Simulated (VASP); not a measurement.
## LaP in VASP 6.6.1, single-point calculation

INCAR

```
LASPH = .TRUE.
IBRION = -1
LREAL = .FALSE.
LCHARG = .FALSE.
SIGMA = 0.1
ENCUT = 520
NELM = 120
LWAVE = .FALSE.
GGA = PE
NBANDS = 15
ISIF = 2
NSW = 0
PREC = Low
EDIFF = 1E-7
ISMEAR = 1
```

KPOINTS

```
KPOINTS created by Atomic Simulation Environment
0
Gamma
8 8 8
0 0 0
```

POSCAR

```
La P
 1.0000000000000000
     0.0000000000000000    3.0678185434000000    3.0256864926999998
     3.0678185434000000    0.0000000000000000    3.0256864926999998
     3.0678185434000000    3.0678185434000000    0.0000000000000000
 La  P
   1   1
Cartesian
  0.0000000000000000  0.0000000000000000  0.0000000000000000
  3.0678185433999996  3.0678185433999996  3.0256864926999998
```

The recommended PBE PAW datasets give the neutral cell 16 valence electrons.

Command

```
mpirun -np 1 vasp_std
```

OSZICAR

```
N       E                     dE             d eps       ncg     rms          rms(c)
DAV:   1     0.132672020397E+03    0.13267E+03   -0.58056E+03  1778   0.136E+03
DAV:   2    -0.330197364219E+00   -0.13300E+03   -0.12108E+03  2277   0.199E+02
DAV:   3    -0.132391639105E+02   -0.12909E+02   -0.12547E+02  2646   0.101E+02
DAV:   4    -0.137586251084E+02   -0.51946E+00   -0.51721E+00  3115   0.156E+01
DAV:   5    -0.137751407966E+02   -0.16516E-01   -0.16512E-01  2437   0.246E+00    0.407E+00
DAV:   6    -0.134217411599E+02    0.35340E+00   -0.15461E+00  3081   0.540E+00    0.281E+00
DAV:   7    -0.134255062371E+02   -0.37651E-02   -0.92102E-02  2790   0.199E+00    0.138E+00
DAV:   8    -0.134366413434E+02   -0.11135E-01   -0.35259E-02  2761   0.187E+00    0.283E-01
DAV:   9    -0.134374032245E+02   -0.76188E-03   -0.43483E-03  3274   0.760E-01    0.209E-01
DAV:  10    -0.134373745729E+02    0.28652E-04   -0.14519E-04  2908   0.115E-01    0.737E-02
DAV:  11    -0.134373631227E+02    0.11450E-04   -0.18195E-04  3147   0.101E-01    0.178E-02
DAV:  12    -0.134373602776E+02    0.28451E-05   -0.19430E-05  2676   0.208E-02    0.509E-03
DAV:  13    -0.134373606225E+02   -0.34488E-06   -0.32365E-06  3175   0.136E-02    0.162E-03
DAV:  14    -0.134373607448E+02   -0.12232E-06   -0.10861E-07  1302   0.225E-03    0.717E-04
DAV:  15    -0.134373607972E+02   -0.52342E-07   -0.25374E-08  1263   0.177E-03
   1 F= -.13437361E+02 E0= -.13437447E+02  d E =0.258212E-03
```

Standard output (part)

```
POSCAR found type information on POSCAR LaP
 POSCAR found :  2 types and       2 ions
 LDA part: xc-table for (Slater+PW92), standard interpolation
 POSCAR, INCAR and KPOINTS ok, starting setup
 WAVECAR not read
 entering main loop
```

From OUTCAR

```
k-points           NKPTS =     59   k-points in BZ     NKDIM =     59   number of bands    NBANDS=     15

   NELECT =      16.0000    total number of electrons

   dimension x,y,z NGX =    24 NGY =   24 NGZ =   24
   dimension x,y,z NGXF=    28 NGYF=   28 NGZF=   28

  energy-cutoff  :      520.00
  volume of cell :       56.95
      direct lattice vectors                 reciprocal lattice vectors
     0.000000000  3.067818543  3.025686493    -0.162982260  0.162982260  0.165251754
     3.067818543  0.000000000  3.025686493     0.162982260 -0.162982260  0.165251754
     3.067818543  3.067818543  0.000000000     0.162982260  0.162982260 -0.165251754

 k-points in reciprocal lattice and weights: KPOINTS created by Atomic Simulation Env
   0.00000000  0.00000000  0.00000000       0.002
   0.12500000  0.00000000  0.00000000       0.016
   0.25000000  0.00000000  0.00000000       0.016
   0.37500000  0.00000000  0.00000000       0.016
   0.50000000  0.00000000  0.00000000       0.008
   0.12500000  0.12500000  0.00000000       0.004
   0.25000000  0.12500000  0.00000000       0.016
   0.37500000  0.12500000  0.00000000       0.016
   ...

 E-fermi :   6.1446

 k-point     1 :       0.0000    0.0000    0.0000
  band No.  band energies     occupation
      1     -25.8179      2.00000
      2      -9.3447      2.00000
      3      -9.3437      2.00000
      4      -9.3437      2.00000
      5      -2.9760      2.00000
      6       6.1782      0.46493
      7       6.1782      0.46484
      8       6.2199      0.04568
      9       7.8662     -0.00000
     10       7.8662     -0.00000
     11       7.9761     -0.00000
     12       8.6448      0.00000
     13       8.6604      0.00000
     14       8.7205      0.00000
     15       9.1430      0.00000

 k-point     2 :       0.1250    0.0000    0.0000
  band No.  band energies     occupation
      1     -25.8122      2.00000
      2      -9.4384      2.00000
      3      -9.3512      2.00000
      4      -9.3501      2.00000
      5      -2.7913      2.00000
      6       5.5353      2.00000
      7       5.7784      2.00000
      8       5.8042      2.00002
      9       7.8879     -0.00000
     10       8.0645     -0.00000
     11       8.1277     -0.00000
     12       8.8252      0.00000
     13       8.8470      0.00000
     14       8.8846      0.00000
     15       9.1462      0.00000

 k-point     3 :       0.2500    0.0000    0.0000
  band No.  band energies     occupation
      1     -25.7984      2.00000
      2      -9.6518      2.00000
      3      -9.3690      2.00000
      4      -9.3639      2.00000
      5      -2.3377      2.00000
      6       4.4109      2.00000
      7       5.1344      2.00000
      8       5.1483      2.00000
      9       8.0054     -0.00000
     10       8.4628      0.00000
     11       8.4935      0.00000
     12       8.9666      0.00000
     13       8.9837      0.00000
     14       9.0095      0.00000
     15       9.1504      0.00000

 ...

  Total       -0.8732599     -0.8732599     -0.2818562      0.0000000      0.0000000      0.0000000
  in kB      -24.5663624    -24.5663624     -7.9291186      0.0000000      0.0000000      0.0000000
  external PRESSURE =     -19.0206145 kB  Pullay stress =       0.0000000 kB

 POSITION                                       TOTAL-FORCE (eV/Angst)
 -----------------------------------------------------------------------------------
      0.00000      0.00000      0.00000         0.000000      0.000000      0.000000
      3.06782      3.06782      3.02569        -0.000000     -0.000000      0.000000
 -----------------------------------------------------------------------------------
    total drift:                               -0.000000      0.000000     -0.000000

  FREE ENERGIE OF THE ION-ELECTRON SYSTEM (eV)
  ---------------------------------------------------
  free  energy   TOTEN  =       -13.4373607972 eV

  energy  without entropy=      -13.4376190093  energy(sigma->0) =      -13.43744687
```

It converged. Results: gap between bands v and c on the k mesh -0.11 eV (bands overlap: a metal); least direct gap on the k mesh 0.12 eV; pressure -1.9 GPa. Band v is the last that the valence electrons fill when counted band by band, and c is the next.

On sound settings PBE gives a gap of -0.11 eV on its mesh and a pressure of -1.9 GPa for the intended cell.

The run took about 18 s on one core of a shared host (Intel Xeon Platinum 8488C) and held 0.17 GiB at most.
